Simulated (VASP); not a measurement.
Consider the following.

```
SnO2
1.0
    9.65201     0.00000     0.00000
    0.00000     9.65699     0.00000
    0.00000     0.00000     9.70825
Sn O
24 48
Direct
  0.25000   0.25000   0.16667
  0.00000   0.00000   0.00000
  0.25000   0.25000   0.50000
  0.00000   0.00000   0.33333
  0.25000   0.25000   0.83333
  0.00000   0.00000   0.66667
  0.25000   0.75000   0.16667
  0.00000   0.50000   0.00000
  0.25000   0.75000   0.50000
  0.00000   0.50000   0.33333
  0.25000   0.75000   0.83333
  0.00000   0.50000   0.66667
  0.75000   0.25000   0.16667
  0.50000   0.00000   0.00000
  0.75000   0.25000   0.50000
  0.50000   0.00000   0.33333
  0.75000   0.25000   0.83333
  0.50000   0.00000   0.66667
  0.75000   0.75000   0.16667
  0.50000   0.50000   0.00000
  0.75000   0.75000   0.50000
  0.50000   0.50000   0.33333
  0.75000   0.75000   0.83333
  0.50000   0.50000   0.66667
  0.15177   0.15462   0.00000
  0.34823   0.34538   0.00000
  0.40177   0.09538   0.16667
  0.09823   0.40462   0.16667
  0.15177   0.15462   0.33333
  0.34823   0.34538   0.33333
  0.40177   0.09538   0.50000
  0.09823   0.40462   0.50000
  0.15177   0.15462   0.66667
  0.34823   0.34538   0.66667
  0.40177   0.09538   0.83333
  0.09823   0.40462   0.83333
  0.15177   0.65462   0.00000
  0.34823   0.84538   0.00000
  0.40177   0.59538   0.16667
  0.09823   0.90462   0.16667
  0.15177   0.65462   0.33333
  0.34823   0.84538   0.33333
  0.40177   0.59538   0.50000
  0.09823   0.90462   0.50000
  0.15177   0.65462   0.66667
  0.34823   0.84538   0.66667
  0.40177   0.59538   0.83333
  0.09823   0.90462   0.83333
  0.65177   0.15462   0.00000
  0.84823   0.34538   0.00000
  0.90177   0.09538   0.16667
  0.59823   0.40462   0.16667
  0.65177   0.15462   0.33333
  0.84823   0.34538   0.33333
  0.90177   0.09538   0.50000
  0.59823   0.40462   0.50000
  0.65177   0.15462   0.66667
  0.84823   0.34538   0.66667
  0.90177   0.09538   0.83333
  0.59823   0.40462   0.83333
  0.65177   0.65462   0.00000
  0.84823   0.84538   0.00000
  0.90177   0.59538   0.16667
  0.59823   0.90462   0.16667
  0.65177   0.65462   0.33333
  0.84823   0.84538   0.33333
  0.90177   0.59538   0.50000
  0.59823   0.90462   0.50000
  0.65177   0.65462   0.66667
  0.84823   0.84538   0.66667
  0.90177   0.59538   0.83333
  0.59823   0.90462   0.83333
```

These are PBE GGA, VASP's PBE PAW potentials (set 64) (plane waves; VASP 6.6.1) values and carry that method's errors. Numerical set-up: PREC = Normal, LREAL = Auto, 400 eV cut-off, 1×1×1 Γ-centred mesh, Gaussian smearing of 0.050 eV, potentials Sn O.

At this cut-off the stress carries a Pulay error, which pulls relaxed volumes low. The supercell is sampled at Γ alone, which is coarse: total energies, pressure and levels can be off, energies of defects by several tenths of an eV.

Task: What does the run give for the energy per atom (σ→0), pressure?

Result: 
The energy per atom (σ→0) is -6.255 eV/atom and the pressure is -5.30 GPa.

The absolute energy has meaning only against runs of the same code, potentials and settings.

The cell is a supercell, built from a database entry that may be metastable or hypothetical.
